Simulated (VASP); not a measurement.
A convergence study with VASP on CdSe (zinc blende): one setting is varied, all else stays as given below, so the limit is that of these other settings. The cell's lengths are 1 % over those of the tabulated start and one atom is moved, so it is off equilibrium.

```yaml
crystal:
  lattice:
    - [0.00000, 3.05525, 3.05525]
    - [3.05525, 0.00000, 3.05525]
    - [3.05525, 3.05525, 0.00000]
  atoms:
    - { symbol: Cd, position: [0.00000, 0.00000, 0.00000] }
    - { symbol: Se, position: [0.24008, 0.25992, 0.25992] }
```

These are PBE GGA, VASP's PBE PAW potentials (set 64) (plane waves; VASP 6.6.1) values and carry that method's errors. The tightest run used: 1000 eV cut-off, 8×8×8 Γ-centred mesh, Gaussian smearing of 0.050 eV, potentials Cd Se.

The reference is ENCUT = 1000, which took about 2 core-minutes. Costs are core time on shared hosts, one run each; read them as rough ratios.

Q: Of the settings ENCUT = 150; ENCUT = 200; ENCUT = 250; ENCUT = 300; ENCUT = 350; ENCUT = 400; ENCUT = 450; ENCUT = 500; ENCUT = 550; ENCUT = 600; ENCUT = 650; ENCUT = 700; ENCUT = 750; ENCUT = 800; ENCUT = 850; ENCUT = 1000, which is the lowest that keeps the difference from the reference in E (eV/atom) within 0.001 from there on, and what does it cost?

A: ENCUT = 450; its cost over the reference is about 1/2.
```
setting       difference in E (eV/atom)  cost over the reference
------------  -------------------------  -----------------------
ENCUT = 150                      4.2101                about 1/9
ENCUT = 200                      0.3501               about 1/10
ENCUT = 250                      0.0124                about 1/9
ENCUT = 300                      0.0018                about 1/5
ENCUT = 350                      0.0020                about 1/4
ENCUT = 400                      0.0013                about 1/3
ENCUT = 450                      0.0003                about 1/2
ENCUT = 500                      0.0001                about 1/2
ENCUT = 550                      0.0000                about 1/2
ENCUT = 600                      0.0001                about 1/2
ENCUT = 650                      0.0001     within a factor of 2
ENCUT = 700                      0.0000     within a factor of 2
ENCUT = 750                      0.0001     within a factor of 2
ENCUT = 800                      0.0001     within a factor of 2
ENCUT = 850                      0.0001     within a factor of 2
ENCUT = 1000                     0.0000                reference
```

Left out are rungs that failed or repeat a setting and relaxations that didn't move; long series are thinned to 24 rows.

The compound is CdSe in the zinc blende structure, whereas wurtzite is the usual form. The cell was not relaxed at this level, it is distorted from the ideal structure.
